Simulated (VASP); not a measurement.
VASP runs on Ir (space group Fm-3m) share one base input (PBE GGA, plane waves, VASP's PBE PAW potentials (set 64)) and change the settings named in each case.

KPOINTS:
```
Automatic mesh
0
gamma
14 14 14
0 0 0
```

INCAR:
```
# general
SYSTEM  = Ir
PREC    = Accurate
ENCUT   = 300
LREAL   = F
LASPH   = T

# electronic loop
EDIFF   = 1E-6
NELM    = 100
ALGO    = Normal
LMAXMIX = 6

# smearing
ISMEAR  = 0
SIGMA   = 0.136

# functional
GGA     = PE

# ions
ISIF    = 2

# output
LWAVE   = F
LCHARG  = F
```

File POSCAR:
```
Ir
1
    0.0000000000     1.9506670000     1.9506670000
    1.9506670000     0.0000000000     1.9506670000
    1.9506670000     1.9506670000     0.0000000000
Ir
1
Direct
  0.0000000000   0.0000000000   0.0000000000
```

POTCAR, in this order: Ir (PBE.64 set). Program: vasp_std.

```csv
change,E(σ→0) (eV/atom),pressure (GPa),−TS (eV)
base run,-8.8329,-8.00,-0.0133
GGA = PS,-9.7679,___,-0.0133
"GGA_COMPAT = .FALSE., LNONCOLLINEAR = .TRUE., LSORBIT = .TRUE., MAGMOM = 0.0 0.0 0.0, program vasp_ncl",-9.2274,___,___
KPOINTS 8×8×8 Γ-centred mesh,-8.7722,-6.91,-0.0174
```

**Question.** What belongs in the gaps?

**Answer.** 
- GGA = PS, pressure (GPa): -18.48
- GGA_COMPAT = .FALSE., LNONCOLLINEAR = .TRUE., LSORBIT = .TRUE., MAGMOM = 0.0 0.0 0.0, program vasp_ncl, pressure (GPa): -6.82
- GGA_COMPAT = .FALSE., LNONCOLLINEAR = .TRUE., LSORBIT = .TRUE., MAGMOM = 0.0 0.0 0.0, program vasp_ncl, −TS (eV): -0.0121

Energies of different potentials or functionals have different zeros.  Unless said otherwise, spin-orbit coupling is left out, though it shifts the bands of the heavy elements here. At 300 eV the pressure can carry a Pulay error.

Left out are runs that ran out of time, are held back, or changed the cell or the kind of run, fixed moments of cells without a moment, rows past the twelfth, gaps on odd meshes, pressures of charged cells and columns that move by less than the noise.

The structure comes from a computed database's Ir entry; how it stands against other phases isn't given here. The cell was not relaxed at this level, its lattice was scaled by up to 2.5 %.
